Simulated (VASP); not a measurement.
VASP input:

File POSCAR:
```
Fe
1
   -1.4637000000     1.4637000000     1.4637000000
    1.4637000000    -1.4637000000     1.4637000000
    1.4637000000     1.4637000000    -1.4637000000
Fe
2
Direct
  0.0000000000   0.0000000000   0.0000000000
  0.0500000000   0.0500000000   0.0500000000
```

**INCAR**
```
SYSTEM = Fe
PREC = Accurate
ENCUT = 400
EDIFF = 1E-6
NELM = 40
ALGO = Normal
LREAL = .FALSE.
LASPH = .TRUE.
ISMEAR = 1
SIGMA = 0.1
GGA = PE
LMAXMIX = 4
ISPIN = 2
LORBIT = 10
LWAVE = .FALSE.
LCHARG = .FALSE.
ISIF = 2
```

### KPOINTS
```
Automatic mesh
0
Gamma
13 13 13
0 0 0
```

POTCAR, in this order: Fe (PBE.64 set). Program: vasp_std.

Output

### standard output
```
...
 POSCAR found :  1 types and       2 ions
 Reading from existing POTCAR

 -----------------------------------------------------------------------------
|                                                                             |
|           W    W    AA    RRRRR   N    N  II  N    N   GGGG   !!!           |
|           W    W   A  A   R    R  NN   N  II  NN   N  G    G  !!!           |
|           W    W  A    A  R    R  N N  N  II  N N  N  G       !!!           |
|           W WW W  AAAAAA  RRRRR   N  N N  II  N  N N  G  GGG   !            |
|           WW  WW  A    A  R   R   N   NN  II  N   NN  G    G                |
|           W    W  A    A  R    R  N    N  II  N    N   GGGG   !!!           |
|                                                                             |
|     You requested a magnetic or noncollinear calculation, but did not       |
|     specify the initial magnetic moment with the MAGMOM tag. Note that      |
|     a default of 1 will be used for all atoms. This ferromagnetic setup     |
|     may break the symmetry of the crystal, in particular it may rule        |
|     out finding an antiferromagnetic solution. Thence, we recommend         |
|     setting the initial magnetic moment manually or verifying carefully     |
|     that this magnetic setup is desired.                                    |
|                                                                             |
 -----------------------------------------------------------------------------

 Reading from existing POTCAR
 LDA part: xc-table for (Slater+PW92), standard interpolation

 -----------------------------------------------------------------------------
|                                                                             |
|           W    W    AA    RRRRR   N    N  II  N    N   GGGG   !!!           |
|           W    W   A  A   R    R  NN   N  II  NN   N  G    G  !!!           |
|           W    W  A    A  R    R  N N  N  II  N N  N  G       !!!           |
|           W WW W  AAAAAA  RRRRR   N  N N  II  N  N N  G  GGG   !            |
|           WW  WW  A    A  R   R   N   NN  II  N   NN  G    G                |
|           W    W  A    A  R    R  N    N  II  N    N   GGGG   !!!           |
|                                                                             |
|     The distance between some ions is very small. Please check the          |
|     nearest-neighbor list in the OUTCAR file.                               |
|     I HOPE YOU KNOW WHAT YOU ARE DOING!                                     |
|                                                                             |
 -----------------------------------------------------------------------------

 POSCAR, INCAR and KPOINTS ok, starting setup
 WAVECAR not read
 entering main loop
       N       E                     dE             d eps       ncg     rms          rms(c)

 -----------------------------------------------------------------------------
|                                                                             |
|     EEEEEEE  RRRRRR   RRRRRR   OOOOOOO  RRRRRR      ###     ###     ###     |
|     E        R     R  R     R  O     O  R     R     ###     ###     ###     |
|     E        R     R  R     R  O     O  R     R     ###     ###     ###     |
|     EEEEE    RRRRRR   RRRRRR   O     O  RRRRRR       #       #       #      |
|     E        R   R    R   R    O     O  R   R                               |
|     E        R    R   R    R   O     O  R    R      ###     ###     ###     |
|     EEEEEEE  R     R  R     R  OOOOOOO  R     R     ###     ###     ###     |
|                                                                             |
|     EDDAV: Call to ZHEGV failed. Returncode = 9 2 16                        |
|                                                                             |
|       ---->  I REFUSE TO CONTINUE WITH THIS SICK JOB ... BYE!!! <----       |
|                                                                             |
 -----------------------------------------------------------------------------
```

Task: Read input and log: which fault does this run have?
A) the mesh has unequal divisions along equivalent axes and breaks the lattice's symmetry
B) selective dynamics freezes every atom
C) one atom is typed twice, on or next to the same site
D) LEPSILON was set with a meta-GGA

Result: C, one atom is typed twice, on or next to the same site. VASP stops with an error: EDDAV: Call to ZHEGV failed. Returncode = 9 2 16 ----> I REFUSE TO CONTINUE WITH THIS SICK JOB ... BYE!!! <----

To mend it, set MAGMOM = 2.5, correct POSCAR.
File POSCAR:
```
Fe
1
   -1.4637000000     1.4637000000     1.4637000000
    1.4637000000    -1.4637000000     1.4637000000
    1.4637000000     1.4637000000    -1.4637000000
Fe
1
Direct
  0.0000000000   0.0000000000   0.0000000000
```
The mended run (PBE GGA, plane waves, VASP's PBE PAW potentials (set 64)) converges, and its OSZICAR ends with
```
   1 F= -.81795765E+01 E0= -.81793689E+01  d E =-.623027E-03  mag=     2.4626
```

The compound is Fe in the bcc structure. The cell was not relaxed at this level; the lattice is strained (stretched, with a pressure of −12.8 GPa).
